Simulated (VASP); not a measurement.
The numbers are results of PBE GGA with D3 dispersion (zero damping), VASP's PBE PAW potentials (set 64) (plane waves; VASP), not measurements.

A VASP calculation is set up with these files.

**INCAR**
```
SYSTEM  =  Sn
PREC  =  Accurate; ENCUT  =  520; LREAL  =  .FALSE.
LASPH  =  .TRUE.
EDIFF  =  1E-7; NELM  =  100; ALGO  =  Normal
LMAXMIX  =  4
ISMEAR  =  1; SIGMA  =  0.1
GGA  =  PE; IVDW  =  11
ISIF  =  2
LWAVE  =  .FALSE.; LCHARG  =  .FALSE.
```

**KPOINTS**
```
Automatic
0
gamma
10 10 10
0 0 0
```

**POSCAR**
```
Sn
1
    0.0000000000     3.3069118771     3.3069118771
    3.3069118771     0.0000000000     3.3069118771
    3.3069118771     3.3069118771     0.0000000000
Sn
2
Direct
  0.0000000000   0.0000000000   0.0000000000
  0.2500000000   0.2500000000   0.2500000000
```

POTCAR, in this order: Sn_d (PBE.64 set). Program: vasp_std.

The run wrote:

### OSZICAR
```
       N       E                     dE             d eps       ncg     rms          rms(c)
DAV:   1     0.203733716507E+03    0.20373E+03   -0.15100E+04  1692   0.218E+03
DAV:   2     0.113411939221E+02   -0.19239E+03   -0.19010E+03  1692   0.428E+02
DAV:   3    -0.715010452670E+01   -0.18491E+02   -0.18398E+02  1954   0.144E+02
DAV:   4    -0.771307008648E+01   -0.56297E+00   -0.56221E+00  1900   0.277E+01
DAV:   5    -0.773514453610E+01   -0.22074E-01   -0.22074E-01  2300   0.503E+00    0.298E+00
DAV:   6    -0.770152834952E+01    0.33616E-01   -0.27091E-02  2060   0.235E+00    0.175E+00
DAV:   7    -0.768530219373E+01    0.16226E-01   -0.45136E-02  1786   0.246E+00    0.165E-01
DAV:   8    -0.768696936065E+01   -0.16672E-02   -0.51849E-03  1780   0.938E-01    0.585E-02
DAV:   9    -0.768741056908E+01   -0.44121E-03   -0.64857E-04  2060   0.164E-01    0.161E-02
DAV:  10    -0.768742287731E+01   -0.12308E-04   -0.34892E-05  1976   0.584E-02    0.568E-03
DAV:  11    -0.768742746984E+01   -0.45925E-05   -0.86295E-06  1760   0.181E-02    0.169E-03
DAV:  12    -0.768742765275E+01   -0.18291E-06   -0.19078E-07  1460   0.357E-03    0.546E-04
DAV:  13    -0.768742762860E+01    0.24150E-07   -0.46913E-08  1324   0.172E-03
   1 F= -.80470700E+01 E0= -.80468775E+01  d E =-.577641E-03
```

OUTCAR:
```
------------------------ aborting loop because EDIFF is reached ----------------------------------------
 Edisp (eV)   -0.35964
  FORCE on cell =-STRESS in cart. coord.  units (eV):
  Direction    XX          YY          ZZ          XY          YZ          ZX
  --------------------------------------------------------------------------------------
  Total      -0.01567    -0.01567    -0.01567     0.00000     0.00000     0.00000
  in kB      -0.34710    -0.34710    -0.34710     0.00000     0.00000     0.00000
  external pressure =       -0.35 kB  Pullay stress =        0.00 kB
  volume of cell :       72.33
      direct lattice vectors                 reciprocal lattice vectors
     0.000000000  3.306911877  3.306911877    -0.151198465  0.151198465  0.151198465
     3.306911877  0.000000000  3.306911877     0.151198465 -0.151198465  0.151198465
     3.306911877  3.306911877  0.000000000     0.151198465  0.151198465 -0.151198465
 POSITION                                       TOTAL-FORCE (eV/Angst)
 -----------------------------------------------------------------------------------
      0.00000      0.00000      0.00000         0.000000      0.000000      0.000000
      1.65346      1.65346      1.65346        -0.000000     -0.000000     -0.000000
 -----------------------------------------------------------------------------------
    total drift:                                0.000000      0.000000      0.000000
  FREE ENERGIE OF THE ION-ELECTRON SYSTEM (eV)
  ---------------------------------------------------
  free  energy   TOTEN  =        -8.0470700324 eV

  energy  without entropy=       -8.0464923910  energy(sigma->0) =       -8.04687749
```
(Selected blocks of OUTCAR.)

OUTCAR:
```
 val. band max:        4.9650259303   @ k =   0.1000   0.0000   0.0000

 cond. band min:       5.0059133918   @ k =   0.4000   0.0000   0.0000


 Fermi energy:         4.9985853775

 k-point     1 :       0.0000    0.0000    0.0000
  band No.  band energies     occupation
      1     -16.5245      2.00000
      2     -16.5245      2.00000
      3     -16.5245      2.00000
      4     -16.4724      2.00000
      5     -16.4724      2.00000
      6     -16.2070      2.00000
      7     -16.2070      2.00000
      8     -16.2070      2.00000
      9     -16.2036      2.00000
     10     -16.2036      2.00000
     11      -5.1794      2.00000
     12       4.0304      2.00000
     13       5.1430     -0.06011
     14       5.1430     -0.06011
     15       5.1430     -0.06011
     16       7.2083      0.00000
     17       7.2083      0.00000
     18       7.2083      0.00000

 k-point     2 :       0.1000    0.0000    0.0000
  band No.  band energies     occupation
      1     -16.5309      2.00000
      2     -16.5309      2.00000
      3     -16.5224      2.00000
      4     -16.4636      2.00000
      5     -16.4636      2.00000
      6     -16.2236      2.00000
      7     -16.2236      2.00000
      8     -16.2097      2.00000
      9     -16.1886      2.00000
     10     -16.1886      2.00000
     11      -5.0881      2.00000
     12       3.1104      2.00000
     13       4.9650      1.53411
     14       4.9650      1.53410
     15       5.4836     -0.00000
     16       7.4403      0.00000
     17       7.4403      0.00000
     18       7.5828      0.00000

 k-point     3 :       0.2000    0.0000    0.0000
  band No.  band energies     occupation
      1     -16.5417      2.00000
      2     -16.5417      2.00000
      3     -16.5166      2.00000
      4     -16.4468      2.00000
      5     -16.4468      2.00000
      6     -16.2404      2.00000
      7     -16.2404      2.00000
      8     -16.2167      2.00000
      9     -16.1755      2.00000
...
```

Unless said otherwise, spin-orbit coupling is left out, though it shifts the bands of the heavy elements here.

The compound is Sn in the diamond structure, grey tin, stable below 13 °C. It was relaxed first, which changed the volume by +6 %.
